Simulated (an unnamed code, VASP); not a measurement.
# CdRe (CdRe in the Bh ordering): VASP beside the unnamed code, part 2 of 2

Wanted: the spread between two codes on one cell, functional and k mesh. The cell is generated by rule, not measured, and may not be a known phase. The cell is taken from a series of runs on this material, whose earlier steps may have relaxed, scaled, displaced or heated it; both programs get it as it stands.

VASP 6.6.1 and the unnamed code.

So far: The structure; VASP: relaxation of cell and atoms, PBE.

The structure was built from a prototype and need not be the compound's stable phase.

### 3. The unnamed code: relaxation of cell and atoms, PBE

Level of this step: the unnamed code beside VASP: Kohn-Sham DFT, plane waves, PBE (unnamed code).

The unnamed code runs on its default PAW (the set named soft_2) files.

The same cell, functional, mesh and smearing now go to the unnamed code, which takes its cutoff from its data sets.

input.yaml

```yaml
crystal:
  lattice:
    - [2.8313933464, 0.0, 0.0]
    - [-1.4156966732, 2.4520585661, 0.0]
    - [0.0, 0.0, 4.9118927264]
  atoms:
    - { symbol: Cd, position: [0.3333333333, 0.6666666667, 0.25] }
    - { symbol: Re, position: [0.6666666667, 0.3333333333, 0.75] }
kpoints:
  mp_grid: { grid: [12, 12, 6] }
hamiltonian:
  xc: pbe
scf:
  occupations: { method: methfessel_paxton, width: 0.2 }
output:
  forces: true
  stress: true
  eigenvalues: true
relax:
  adjacent_minimum: "off"
  f_tol: 0.001
  max_steps: 60
  cell: { stress_tol: 0.01 }
```

Launch:

```
> dft run input.yaml --threads 4 --pin off --max-ram 8192MiB --backend cpu --events-out ev --progress --plain --runs-dir out
```

Numbers of over 12 decimals in the logs are rounded to 6 here.

The log of the run:

```text
Engine: dft, x86_64-unknown-linux-gnu
Pseudopotentials: kind: paw
Pseudopotential: Cd, paw, valence charge 20, recommended cutoff 420 eV (normal), Cd.paw
Pseudopotential: Re, paw, valence charge 15, recommended cutoff 420 eV (normal), Re.paw
Functional definition: PBE
  parameter kappa = 0.804
  parameter beta = 0.066725
  exchange = pbe_x(kappa = kappa, mu = beta*pi^2/3)
  correlation = pbe_c(beta = beta)
Crystal: 2 atoms, lattice volume = 34.102 Å³
Basis set: ecut = 420 eV, 665 PW (Γ), exchange–correlation on 40×40×72 points (8 copies of the dense FFT grid, shifted against one another)
Bands: 22, of which v1, the nominal top of the filled ones, is band 18 counted from 1 (17 counted from 0)
Symmetry: 12 space group operations
Space group: P-6m2 (ITA 187), of the structure as read, at distance tolerance 3.2e-5 Å
k-points: 76 of 864 (time reversal used)
Non-local potential: Cd, projectors of the file, l = 0: 3, l = 1: 2, l = 2: 2, l = 3: 1
Non-local potential: Re, projectors of the file, l = 0: 3, l = 1: 2, l = 2: 2, l = 3: 1
PAW form: soft (Blöchl's): semilocal exchange-correlation on the pseudo side does not see the compensation charge
PAW one-centre angular grid: Cd, 590 points (default); XC on 64 Gauss nodes
PAW one-centre angular grid: Re, 590 points (default); XC on 64 Gauss nodes
Initial density: superposition of atomic densities (neutral atoms: chi_scale 0, normalization atom), corrected by the library's trained network
Initial wavefunctions: pseudopotential atomic-orbital guess
Functional: x = pbe(κ = 0.804, μ = 0.219515), c = pbe(β = 0.066725)
SCF iter   1: F=—  HF=-19121.215281 eV  |F-HF|=—  |Δ(HF+E_count)|=         —  Δρ=8.15e-3  dr2=3.72e-2  ethr=1.77e-3  ⟨swp⟩=4.6  Hψ=6233  notcnv=0
preconditioner: auto → Kerker (q_TF=auto, 2.740 Å⁻¹)  [metal: Δε(μ)=0.028 eV  Ē_g=10.572 eV  σ=0.200 eV  W_gap=0.12  n_scr=10 (ndim 8)  ℏωp=27.7 eV  f_vac=0.000  D(μ)=1.04/eV (n_scr^D=2)]
SCF iter   2: F=—  HF=-19121.210915 eV  |F-HF|=—  |Δ(HF+E_count)|=   4.37e-3  S|Δr|=    0.00e0  Δρ=4.36e-3  dr2=9.80e-3  ethr=1.06e-4  ⟨swp⟩=1.0  Hψ=2280  notcnv=0
SCF iter   3: F=—  HF=-19121.209355 eV  |F-HF|=—  |Δ(HF+E_count)|=   1.56e-3  S|Δr|=    0.00e0  Δρ=9.79e-4  dr2=6.18e-4  ethr=2.80e-5  ⟨swp⟩=1.6  Hψ=1764  notcnv=0
SCF iter   4: F=—  HF=-19121.209233 eV  |F-HF|=—  |Δ(HF+E_count)|=   1.22e-4  S|Δr|=    0.00e0  Δρ=3.12e-4  dr2=4.62e-5  ethr=1.77e-6  ⟨swp⟩=2.0  Hψ=1952  notcnv=0
SCF iter   5: F=—  HF=-19121.209227 eV  |F-HF|=—  |Δ(HF+E_count)|=   5.48e-6  S|Δr|=    0.00e0  Δρ=9.93e-5  dr2=3.95e-6  ethr=1.32e-7  ⟨swp⟩=2.3  Hψ=2558  notcnv=0
SCF iter   6: F=-19121.209226 eV  HF=-19121.209226 eV  |F-HF|=2.70e-9  |Δ(HF+E_count)|=   5.64e-7  S|Δr|=    0.00e0  Δρ=1.76e-5  dr2=7.94e-8  ethr=2.86e-10  ⟨swp⟩=3.4  Hψ=7045  notcnv=0
SCF 1 converged in 6 iterations: F = -19121.209226 eV  dr2 = 7.94e-8
  greatest PAW one-centre occupation: 1.000 electrons in one spin orbital (limit 2), on the Cd atom at site 0 (counted from 0), in its partial waves of l = 0
relax step   1: F+E_penalty+E_count = -19121.20922646 eV  Δ(F+E_penalty+E_count) = +0.000e0 eV  max|allowed force component| = 2.776e-17 eV/Å  Δτ_max = 0.0000 Å  P = -0.025 GPa  Ω = 34.102 Å³  (6 SCF iters, dr2 threshold 1.00e-7 eV, accepted)
[...]
relax step   2: F+E_penalty+E_count = -19121.20923696 eV  Δ(F+E_penalty+E_count) = -1.050e-5 eV  max|allowed force component| = 9.252e-18 eV/Å  Δτ_max = 0.0000 Å  P = +0.068 GPa  Ω = 34.082 Å³  energy of the carried Pulay correction = +1.408e-5 eV  (4 SCF iters, dr2 threshold 1.64e-8 eV, rejected (line search))
[...]
relax step   3: F+E_penalty+E_count = -19121.20923071 eV  Δ(F+E_penalty+E_count) = -4.247e-6 eV  max|allowed force component| = 5.551e-17 eV/Å  Δτ_max = 0.0000 Å  P = -0.019 GPa  Ω = 34.099 Å³  energy of the carried Pulay correction = +1.985e-6 eV  (7 SCF iters, accepted)
[...]
relax step   4: F+E_penalty+E_count = -19121.20923410 eV  Δ(F+E_penalty+E_count) = -3.388e-6 eV  max|allowed force component| = 9.252e-17 eV/Å  Δτ_max = 0.0000 Å  P = +0.008 GPa  Ω = 34.095 Å³  energy of the carried Pulay correction = +5.113e-6 eV  (4 SCF iters, dr2 threshold 1.70e-9 eV, accepted)
[...]
relax step   5: F+E_penalty+E_count = -19121.20922825 eV  Δ(F+E_penalty+E_count) = +5.852e-6 eV  max|allowed force component| = 9.252e-17 eV/Å  Δτ_max = 0.0000 Å  P = +0.008 GPa  Ω = 34.095 Å³  stress off target by 8.44e-3 GPa  SCF on the basis re-selected at this cell (its energy is not comparable with the rows above)  (5 SCF iters)
basis re-selected at this cell: Δ(F+E_penalty+E_count) = +5.852e-6 eV, ΔP = +0.000 GPa vs the last step (what re-selecting the basis moved, of the pressure what is left beyond the Pulay correction that the steps carried, after the strain that the cell walked since its last selection, with what the two solves' SCF thresholds leave and, on support functions, any second-order correction that the steps lacked; it is no m [...]
SCF converged after 5 iterations
Stability not checked: this state was not tested for a lower state beside it, because cold or Methfessel-Paxton smearing, or corrected tetrahedra, fill the levels in a way that the test cannot read (fill_not_monotonic; see scf.lower_state_search)
Free energy (F): -19121.209228 eV
Harris-Foulkes:  -19121.209228 eV  (|F-HF|=0.00e0)
Internal energy: -19121.213229 eV  (E = F + TS)
E sigma→0 (E₀):  -19121.210228 eV
Entropy (-TS):   0.004000 eV (2.000 meV/atom)
Fermi energy:    19.801905 eV
--- Per-component energies (eV) ---
  E_band       = -426.270438
  E_kinetic    = 1041.932745
  E_local      = -3544.550806  (includes V_loc(G=0)·N_el)
  E_nonlocal   = 81.813959
  E_hartree    = 1599.655951
  E_xc         = -580.103102
  E_vxc        = -525.135224  (∫ρ·V_xc dr)
  E_paw        = -12740.151685  (= ΣΔE_a)
  E_vpaw       = -679.642965  (= ΣTr[D̂ρ^β])
  E_aug_tail   = -0.000062  (compensation charges beyond the density's cutoff)
  E_ewald      = -4979.810228
  E_smearing   = 0.004000  (= −TS)
  E_closure    = 0.000000  (closes the sum)
  Σ components = -19121.209228   (vs F -19121.209228, Δ=0.00e0)
--- Forces (eV/Å), atoms counted from 1 ---
  atom   1  Cd     0.00000000    -0.00000000     0.00000000
  atom   2  Re    -0.00000000     0.00000000    -0.00000000
  max |Σ_I F_I| component: 1.85e-17 eV/Å
--- Stress (GPa, compression-positive) ---
        0.008438       0.000000      -0.000000
        0.000000       0.008438      -0.000000
       -0.000000      -0.000000       0.006335
  P = ⅓ Tr σ = 0.0077 GPa (0.077 kbar)
--- Band table (eV; the first three rows and the last of 76) ---
  k-point 0: bands = [... 14 lower, 15.0077, 17.7811, 18.7779, 18.7779, 21.2664, 21.2664, 23.2229, 33.4648]
  k-point 1: bands = [... 14 lower, 14.6271, 17.3127, 18.7943, 18.7943, 21.2622, 21.2622, 24.3130, 32.9171]
  k-point 2: bands = [... 14 lower, 13.5358, 16.8084, 18.8285, 18.8285, 21.2520, 21.2520, 26.5429, 32.0443]
  k-point 75: bands = [... 14 lower, 17.1842, 17.5938, 18.1105, 19.8074, 21.6216, 24.3491, 25.3844, 25.9904]
--- Relaxed structure (4 steps of the walk, 3 accepted, 1 SCFs on fresh bases) ---
  F+E_penalty+E_count = -19121.20922825 eV   max|allowed force component| = 9.252e-17 eV/Å   (the final SCF, on the basis selected at the relaxed cell)
  cell:  # Å, volume = 34.0948 Å³
    - [2.831523, 0.0, 0.0]
    - [-1.415762, 2.452171, 0.0]
    - [0.0, 0.0, 4.910403]
  atoms:
    - { symbol: Cd, position: [0.333333, 0.666667, 0.25] }
    - { symbol: Re, position: [0.666667, 0.333333, 0.750000] }
```

Run time: 3.8 s. Hardware: 4 threads of Intel Xeon Platinum 8559C (Emerald Rapids), shared host; peak memory 0.48 GiB.

### 4. Differences

Known differences besides the potentials themselves: the data sets hold 35 valence electrons in the unnamed code (on its default PAW (the set named soft_2) files) and 19 in VASP; the cutoff is 420 eV in the unnamed code and 600 eV in VASP; the unnamed code adds a Pulay correction to the stress that steers its cell, VASP none. Total energies have different zeros and are not compared.

Both answers:

```csv
quantity,unnamed code,VASP,difference
volume (Å³),34.09,34.17,-0.23 %
"edge a after relaxation, in the typed setting (Å)",2.832,2.833,-0.05 %
"edge c after relaxation, in the typed setting (Å)",4.910,4.917,-0.14 %
```

### 5. What came out

| Item | Value |
| --- | --- |
| difference in volume (relaxation of cell and atoms, PBE) | -0.23 % |

What this shows: The difference in volume is -0.23 % (relaxation of cell and atoms, PBE), within the 1.2 % picked in this series as the mark of a large difference, as far as the stopping tolerances let one tell. The data sets hold unlike numbers of valence electrons (35 in the unnamed code and 19 in VASP), so part of the differences may come from the potentials. Such differences can come from data sets, numerical settings and the points named under the comparisons, not from the functional's error against experiment.

[Lines on the potential files, build, host, timing and source positions are cut from VASP's logs without a mark.]

[Logs are printed without paths, hosts, clocks, repeated set-up lines and the standing remarks that a program may print on its own settings, such as how far it seeks lower states.]

[Hosts, paths, dates, database ids (printed as entryN), source tags and the programs' standing remarks are cut or masked in the printed files.]

[VASP runs that did not converge can be left out without a line of their own.]
